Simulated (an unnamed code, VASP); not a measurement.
# GeS (puckered GeS bilayer, AA): VASP beside the unnamed code, part 2 of 2

One calculation is typed for both programs; each brings its own data sets. How far apart do they land? Of the first pair: The structure shown is the start of the unnamed-code relaxation below; VASP solves that cell, so the two are compared at the walk's first step.

VASP 6.6.1 and the unnamed code.

So far: Starting point; the unnamed code: relaxation, PBE with D3(BJ); VASP: single point, PBE with D3(BJ), start cell, pair 1.

## Step 3: VASP: single point, PBE with D3(BJ), start cell, pair 1 (continued)

Level of this step: PBE with D3(BJ); plane waves and PAW (Ge_d, S) (VASP).

Numbers of over 12 decimals in the logs are rounded to 6 here.

Parts of OUTCAR (step 3):

```text
ion  position               nearest neighbor table
   1  0.060  0.000  0.416-   6 2.40   5 2.50   5 2.50
   2  0.560  0.500  0.468-   5 2.40   6 2.50   6 2.50
   3  0.060  0.000  0.532-   8 2.40   7 2.50   7 2.50
   4  0.560  0.500  0.584-   7 2.40   8 2.50   8 2.50
   5  0.440  0.500  0.418-   2 2.40   1 2.50   1 2.50
   6  0.940  0.000  0.466-   1 2.40   2 2.50   2 2.50
   7  0.440  0.500  0.534-   4 2.40   3 2.50   3 2.50
   8  0.940  0.000  0.582-   3 2.40   4 2.50   4 2.50

  LATTYP: Found a simple orthorhombic cell.
 ALAT       =     3.6700000000
 B/A-ratio  =     1.2179836512
 C/A-ratio  =    12.7465940054

 Subroutine GETGRP returns: Found  4 space group operations
 (whereof  2 operations were pure point group operations)

The static configuration has the point symmetry C_1h.
 The point group associated with its full space group is C_2v.

 Found     25 irreducible k-points:

   k-points           NKPTS =     25   k-points in BZ     NKDIM =     25   number of bands    NBANDS=     49

   dimension x,y,z NGX =    30 NGY =   24 NGZ =  320
   dimension x,y,z NGXF=    60 NGYF=   48 NGZF=  640

   ENCUT  =  410.0 eV  30.13 Ry    5.49 a.u.   7.38  6.06 77.23*2*pi/ulx,y,z

   NELECT =      80.0000    total number of electrons

 k-points in reciprocal lattice and weights: Automatic mesh
   0.00000000  0.00000000  0.00000000       0.016
   0.12500000  0.00000000  0.00000000       0.031
   0.25000000  0.00000000  0.00000000       0.031
   0.37500000  0.00000000  0.00000000       0.031
   0.50000000  0.00000000  0.00000000       0.016
   0.00000000  0.12500000  0.00000000       0.031
   0.12500000  0.12500000  0.00000000       0.062
   0.25000000  0.12500000  0.00000000       0.062
   0.37500000  0.12500000  0.00000000       0.062
[...]
0.37500000  0.50000000  0.00000000       0.031
   0.50000000  0.50000000  0.00000000       0.016

 dipolmoment           0.000000      0.000000     -0.000000 electrons x Angstroem

 average (electrostatic) potential at core
       1 -81.8321       2 -81.8642       3 -81.8642       4 -81.8321       5 -94.1778
       6 -94.3589       7 -94.3589       8 -94.1778

 E-fermi :  -2.2523

 k-point     1 :       0.0000    0.0000    0.0000
  band No.  band energies     occupation
    ...
     36      -4.5477      2.00000
     37      -4.4310      2.00000
     38      -4.4009      2.00000
     39      -3.8396      2.00000
     40      -2.8497      1.99999
     41      -1.1172      0.00000
     42      -0.1971      0.00000
     43      -0.0503      0.00000
     44       0.0761      0.00000
     45       0.6212      0.00000
    ...

 k-point     2 :       0.1250    0.0000    0.0000
  band No.  band energies     occupation
    ...
     36      -4.4155      2.00000
     37      -4.3966      2.00000
     38      -4.1829      2.00000
     39      -3.9893      2.00000
     40      -2.9948      2.00000
     41      -1.0145      0.00000
     42      -0.1824      0.00000
     43       0.0522      0.00000
     44       0.1336      0.00000
     45       0.3725      0.00000
    ...

 k-point     3 :       0.2500    0.0000    0.0000
  band No.  band energies     occupation
    ...
     36      -4.4849      2.00000
     37      -4.3286      2.00000
     38      -3.6065      2.00000
     39      -3.4970      2.00000
     40      -3.3146      2.00000
     41      -0.7332      0.00000
     42      -0.6403      0.00000
     43      -0.3651      0.00000
     44       0.0835      0.00000
     45       0.1573      0.00000
    ...

 Edisp (eV)   -2.09684

  Total      -2.79105    -1.73607     2.84535     0.00000     0.00000     0.00000
  in kB      -5.82700    -3.62447     5.94035     0.00000     0.00000     0.00000
  external pressure =       -1.17 kB  Pullay stress =        0.00 kB

  energy-cutoff  :      410.00
  volume of cell :      767.42
      direct lattice vectors                 reciprocal lattice vectors
     4.470000000  0.000000000  0.000000000     0.223713647  0.000000000  0.000000000
     0.000000000  3.670000000  0.000000000     0.000000000  0.272479564  0.000000000
     0.000000000  0.000000000 46.780000000     0.000000000  0.000000000  0.021376657

 POSITION                                       TOTAL-FORCE (eV/Angst)
 -----------------------------------------------------------------------------------
      0.26820      0.00000     19.45000         0.220845      0.000000     -0.210480
      2.50320      1.83500     21.89000        -0.010417      0.000000      0.075159
      0.26820      0.00000     24.89000        -0.010417      0.000000     -0.075159
      2.50320      1.83500     27.33000         0.220845      0.000000      0.210480
      1.96680      1.83500     19.55000        -0.224336      0.000000     -0.182354
      4.20180      0.00000     21.79000         0.013908      0.000000     -0.081861
      1.96680      1.83500     24.99000         0.013908      0.000000      0.081861
      4.20180      0.00000     27.23000        -0.224336      0.000000      0.182354
 -----------------------------------------------------------------------------------
    total drift:                                0.006748     -0.000000     -0.000060

  FREE ENERGIE OF THE ION-ELECTRON SYSTEM (eV)
  ---------------------------------------------------
  free  energy   TOTEN  =       -38.3789415434 eV

  energy  without entropy=      -38.3789407335  energy(sigma->0) =      -38.37894114

 vacuum level on the upper side and lower side of the slab         2.128         2.128

 total charge
# of ion       s       p       d       tot
------------------------------------------
    1        1.319   0.790  10.028  12.138
    2        1.331   0.781  10.032  12.144
    3        1.331   0.781  10.032  12.144
    4        1.319   0.790  10.028  12.138
    5        1.355   2.332   0.000   3.686
    6        1.358   2.327   0.000   3.685
    7        1.358   2.327   0.000   3.685
    8        1.355   2.332   0.000   3.686
--------------------------------------------------
tot         10.726  12.460  40.121  63.307

[... 3 further parts left out ...]
```

## Step 4: Comparison

Known differences besides the potentials themselves: the unnamed code cuts the interaction across the vacuum, VASP repeats the sheet with a dipole correction (LDIPOL); the cutoff is 420 eV in the unnamed code and 410 eV in VASP. Total energies have different zeros and are not compared.

Forces (eV/Å; atoms numbered as in POSCAR):

```
atom        unnamed x, y, z           VASP x, y, z
 Ge1   0.227, 0.000, -0.215   0.221, 0.000, -0.210
 Ge2   -0.005, 0.000, 0.081   -0.010, 0.000, 0.075
 Ge3  -0.005, 0.000, -0.081  -0.010, 0.000, -0.075
 Ge4    0.227, 0.000, 0.215    0.221, 0.000, 0.210
  S5  -0.230, 0.000, -0.185  -0.224, 0.000, -0.182
  S6   0.008, 0.000, -0.080   0.014, 0.000, -0.082
  S7    0.008, 0.000, 0.080    0.014, 0.000, 0.082
  S8   -0.230, 0.000, 0.185   -0.224, 0.000, 0.182
```

The forces differ by 4.1 meV/Å r.m.s., which is 3.3 % of the r.m.s. force of 0.126 eV/Å (both taken over all components). Where the cell holds vacuum, a pressure given here is an average over it and none of the material.

## Step 5: unnamed code: relaxation, PBE with D3(BJ)

This run makes the geometry at which the two programs are then compared.

The structure compared here is the end of the unnamed-code relaxation.

This is the run of step 2 again, met here at its other cell.

## Step 6: VASP: single point, PBE with D3(BJ), relaxed cell, pair 2

The same cell, functional, mesh and smearing now go to VASP, with its own data sets.

INCAR

```
SYSTEM = GeS
PREC = Accurate
ENCUT = 410
EDIFF = 1E-06
NELM = 120
ISMEAR = -1
SIGMA = 0.05
LREAL = .FALSE.
ALGO = Normal
GGA = PE
IVDW = 12
NBANDS = 49
LORBIT = 11
LWAVE = .FALSE.
LCHARG = .FALSE.
ISIF = 2
LDIPOL = .TRUE.
IDIPOL = 3
DIPOL = 0.5 0.5 0.5
LVHAR = .TRUE.
LASPH = .TRUE.
GGA_COMPAT = .FALSE.
EFERMI = MIDGAP
NELMDL = -8
KPAR = 2
```

POSCAR

```
GeS
1.0
    4.2450988176      0.0000000000      0.0000000000
    0.0000000000      3.7060795905      0.0000000000
    0.0000000000      0.0000000000     46.7799999985
Ge S
4 4
Direct
    0.0572393978      0.0000000000      0.4118166436
    0.5534024017      0.5000000000      0.4661639848
    0.0534024017      0.0000000000      0.5338360152
    0.5572393978      0.5000000000      0.5881833564
    0.4438945169      0.5000000000      0.4150690582
    0.9454636836      0.0000000000      0.4627613494
    0.4454636836      0.5000000000      0.5372386506
    0.9438945169      0.0000000000      0.5849309418
```

KPOINTS

```
Automatic mesh
0
Gamma
8 8 1
0 0 0
```

PAW data sets: Ge_d and S (PBE family, release 64).

Started as:

```
$ mpirun -np 2 vasp_std
```

Log:

```text
[... set-up lines as in an earlier step ...]
 entering main loop
       N       E                     dE             d eps       ncg     rms          rms(c)
DAV:   1     0.662720215780E+03    0.66272E+03   -0.32687E+04  2874   0.157E+03
DAV:   2     0.790723356259E+02   -0.58365E+03   -0.56631E+03  3252   0.349E+02
DAV:   3    -0.298851989634E+02   -0.10896E+03   -0.10613E+03  3568   0.160E+02
DAV:   4    -0.369653381705E+02   -0.70801E+01   -0.69296E+01  2830   0.449E+01
[...]
DAV:  26    -0.363812847320E+02   -0.34849E-05   -0.10146E-07  1760   0.118E-03    0.166E-04
DAV:  27    -0.363812871874E+02   -0.24554E-05   -0.90754E-08  1700   0.117E-03    0.157E-04
DAV:  28    -0.363812880836E+02   -0.89620E-06   -0.35654E-08  1670   0.792E-04
   1 F= -.38496771E+02 E0= -.38496771E+02  d E =-.229886E-06
```

From OUTCAR (step 6):

```text
 Edisp (eV)   -2.11548

  Total      -0.22271    -0.25233    -0.28008     0.00000     0.00000     0.00000
  in kB      -0.48483    -0.54930    -0.60972     0.00000     0.00000     0.00000
  external pressure =       -0.55 kB  Pullay stress =        0.00 kB

 POSITION                                       TOTAL-FORCE (eV/Angst)
 -----------------------------------------------------------------------------------
      0.24299      0.00000     19.26478        -0.008158      0.000000      0.002746
      2.34925      1.85304     21.80715        -0.004654      0.000000     -0.001454
      0.22670      0.00000     24.97285        -0.004654      0.000000      0.001454
      2.36554      1.85304     27.51522        -0.008158      0.000000     -0.002746
      1.88438      1.85304     19.41693         0.006233      0.000000     -0.000455
      4.01359      0.00000     21.64798         0.006579      0.000000     -0.000023
      1.89104      1.85304     25.13202         0.006579      0.000000      0.000023
      4.00693      0.00000     27.36307         0.006233      0.000000      0.000455
 -----------------------------------------------------------------------------------
    total drift:                               -0.004930      0.000000      0.000061

  FREE ENERGIE OF THE ION-ELECTRON SYSTEM (eV)
  ---------------------------------------------------
  free  energy   TOTEN  =       -38.4967711931 eV

  energy  without entropy=      -38.4967709632  energy(sigma->0) =      -38.49677108

[... 1 part as in an earlier step ...]

[... 2 further parts left out ...]
[key lines of the parts left out:]
E-fermi :  -1.9544
```

## Step 7: Differences

The two programs side by side:

```
              quantity  unnamed  VASP  difference
gap on the k mesh (eV)   1.357  1.360      -0.003
```

The largest component of a force difference here is 8 meV/Å. A gap on the mesh is an upper bound, since the band edges may lie between its points. Where the cell holds vacuum, a pressure given here is an average over it and none of the material.

## Step 8: Outcome

```
r.m.s. force difference (single point, PBE with D3(BJ), start cell, pair 1)           : 4.1 meV/Å
difference in gap on the k mesh (single point, PBE with D3(BJ), relaxed cell, pair 2) : -0.0028 eV
```

What this shows: The r.m.s. force difference is 4.1 meV/Å (single point, PBE with D3(BJ), start cell, pair 1), within the 12 meV/Å picked in this series as the mark of a large difference. Such differences can come from data sets, numerical settings and the points named under the comparisons, not from the functional's error against experiment.

[Lines on the potential files, build, host, timing and source positions are cut from VASP's logs without a mark.]

[Logs are printed without paths, hosts, clocks, repeated set-up lines and the standing remarks that a program may print on its own settings, such as how far it seeks lower states.]

[Hosts, paths, dates, database ids (printed as entryN), source tags and the programs' standing remarks are cut or masked in the printed files.]

[VASP runs that did not converge can be left out without a line of their own.]
